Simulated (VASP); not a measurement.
Level of theory: PBEsol GGA with spin-orbit coupling, VASP's PBE PAW potentials (set 64) (plane waves; VASP 6.6.1).

VASP input:

### INCAR
```
! general
SYSTEM        = TePt
PREC          = Accurate
ENCUT         = 300   ! plane-wave cut-off (eV)
LREAL         = .FALSE.   ! projection in real space or not
LASPH         = .TRUE.   ! aspherical one-centre terms

! electronic loop
EDIFF         = 1E-6
NELM          = 100   ! most electronic steps
ALGO          = Normal
LMAXMIX       = 6

! smearing
ISMEAR        = 0   ! Gaussian
SIGMA         = 0.136

! functional
GGA           = PS   ! PBEsol
GGA_COMPAT    = .FALSE.

! spin
MAGMOM        = 12*0.0
LSORBIT       = .TRUE.
LNONCOLLINEAR = .TRUE.

! ions
ISIF          = 2   ! forces and stress, cell fixed

! output
LWAVE         = .FALSE.
LCHARG        = .FALSE.
LORBIT        = 11   ! lm-projected
```

### POSCAR
```
TePt
1
    4.1110000000     0.0000000000     0.0000000000
   -2.0555000000     3.5602300000     0.0000000000
    0.0000000000     0.0000000000     5.4460000000
Pt Te
2 2
Direct
  0.0000000000   0.0000000000   0.0000000000
  0.0000000000   0.0000000000   0.5000000000
  0.3333330000   0.6666670000   0.2500000000
  0.6666670000   0.3333330000   0.7500000000
```

### KPOINTS
```
Automatic mesh
0
Gamma
5 5 3
0 0 0
```

POTCAR, in this order: Pt Te (PBE.64 set). Program: vasp_ncl.

What VASP printed:

**OSZICAR**
```
       N       E                     dE             d eps       ncg     rms          rms(c)
DAV:   1     0.126001408331E+03    0.12600E+03   -0.10248E+04   824   0.905E+02
DAV:   2    -0.158477515335E+02   -0.14185E+03   -0.13378E+03   976   0.215E+02
DAV:   3    -0.227795650774E+02   -0.69318E+01   -0.67147E+01   968   0.455E+01
DAV:   4    -0.229174708746E+02   -0.13791E+00   -0.13760E+00   928   0.699E+00
DAV:   5    -0.229210520802E+02   -0.35812E-02   -0.35795E-02   976   0.103E+00    0.265E+01
DAV:   6    -0.225812518848E+02    0.33980E+00   -0.11991E+00   896   0.935E+00    0.157E+01
DAV:   7    -0.224977446080E+02    0.83507E-01   -0.25490E-01   856   0.410E+00    0.528E+00
DAV:   8    -0.224757230245E+02    0.22022E-01   -0.62965E-02   880   0.222E+00    0.143E+00
DAV:   9    -0.224744921796E+02    0.12308E-02   -0.11061E-02   896   0.775E-01    0.420E-01
DAV:  10    -0.224744010697E+02    0.91110E-04   -0.87061E-04   872   0.196E-01    0.143E-01
DAV:  11    -0.224743652145E+02    0.35855E-04   -0.36687E-04   856   0.129E-01    0.102E-01
DAV:  12    -0.224743582057E+02    0.70088E-05   -0.12706E-05   848   0.230E-02    0.565E-02
DAV:  13    -0.224743593740E+02   -0.11683E-05   -0.69406E-07   632   0.569E-03    0.349E-02
DAV:  14    -0.224743610281E+02   -0.16541E-05   -0.59979E-07   568   0.494E-03    0.185E-02
DAV:  15    -0.224743607802E+02    0.24790E-06   -0.19384E-07   400   0.303E-03
   1 F= -.22474361E+02 E0= -.22461156E+02  d E =-.264096E-01  mag=     0.0000    -0.0000     0.0000
```

**OUTCAR**
```
------------------------ aborting loop because EDIFF is reached ----------------------------------------
  FORCE on cell =-STRESS in cart. coord.  units (eV):
  Direction    XX          YY          ZZ          XY          YZ          ZX
  --------------------------------------------------------------------------------------
  Total        5.6076460      5.6076446      5.6744229     -0.0000000     -0.0000000      0.0000000
  in kB      112.7166311    112.7166036    114.0588825     -0.0000000     -0.0000000      0.0000000
  external PRESSURE =     113.1640391 kB  Pullay stress =       0.0000000 kB
  volume of cell :       79.71
      direct lattice vectors                 reciprocal lattice vectors
     4.111000000  0.000000000  0.000000000     0.243249818  0.140440365  0.000000000
    -2.055500000  3.560230000  0.000000000     0.000000000  0.280880730  0.000000000
     0.000000000  0.000000000  5.446000000     0.000000000  0.000000000  0.183621006
 POSITION                                       TOTAL-FORCE (eV/Angst)
 -----------------------------------------------------------------------------------
      0.00000      0.00000      0.00000         0.000000      0.000000      0.000000
      0.00000      0.00000      2.72300         0.000000      0.000000      0.000000
     -0.00000      2.37349      1.36150        -0.000000      0.000000      0.000000
      2.05550      1.18674      4.08450         0.000000      0.000000     -0.000000
 -----------------------------------------------------------------------------------
    total drift:                               -0.000000      0.000000     -0.000000
  FREE ENERGIE OF THE ION-ELECTRON SYSTEM (eV)
  ---------------------------------------------------
  free  energy   TOTEN  =       -22.4743607802 eV

  energy  without entropy=      -22.4479512263  energy(sigma->0) =      -22.46115600

 total charge

# of ion       s       p       d       tot
------------------------------------------
    1        0.659   0.600   8.237   9.495
    2        0.659   0.600   8.237   9.495
    3        1.406   1.818   0.122   3.346
    4        1.406   1.818   0.122   3.346
--------------------------------------------------
tot          4.130   4.837  16.717  25.683

 magnetization (x)

# of ion       s       p       d       tot
------------------------------------------
    1       -0.000   0.000   0.000   0.000
    2        0.000   0.000   0.000   0.000
    3        0.000   0.000   0.000   0.000
    4        0.000   0.000   0.000   0.000
--------------------------------------------------
tot         -0.000   0.000   0.000   0.000

 magnetization (y)

# of ion       s       p       d       tot
------------------------------------------
    1        0.000  -0.000   0.000   0.000
    2        0.000   0.000  -0.000  -0.000
    3        0.000   0.000   0.000   0.000
    4        0.000   0.000   0.000   0.000
--------------------------------------------------
tot          0.000   0.000   0.000   0.000

 magnetization (z)

# of ion       s       p       d       tot
------------------------------------------
    1        0.000   0.000   0.000   0.000
    2        0.000   0.000   0.000   0.000
    3        0.000   0.000   0.000   0.000
    4        0.000   0.000   0.000   0.000
--------------------------------------------------
tot          0.000   0.000   0.000   0.000

 Ion:    1  E_soc:     -0.6526540

 Ion:    2  E_soc:     -0.6526540

 Ion:    3  E_soc:     -0.1713017

 Ion:    4  E_soc:     -0.1713017
```
(Selected blocks of OUTCAR.)

At this cut-off the stress carries a Pulay error, which pulls relaxed volumes low.

The structure comes from a measured TePt entry of the Crystallography Open Database, whose conditions weren't checked. It is a hexagonal NiAs-type cell, not the monoclinic form known for PtTe at ambient conditions. The cell was not relaxed at this level, and its computed pressure of about 11 GPa shows that it is strongly compressed here, so the energy and stress are not those of PtTe at equilibrium. The k-mesh is coarse (spacing up to 0.38 per Å, 2π included), so the numbers may not be converged in it. The run is one of a series of settings (GGA_COMPAT = .FALSE., LNONCOLLINEAR = .TRUE., LSORBIT = .TRUE., MAGMOM = 0.0 0.0 0.0 0.0 0.0 0.0 0.0 0.0 0.0 0.0 0.0 0.0, program vasp_ncl against the base run), some of them coarse on purpose.
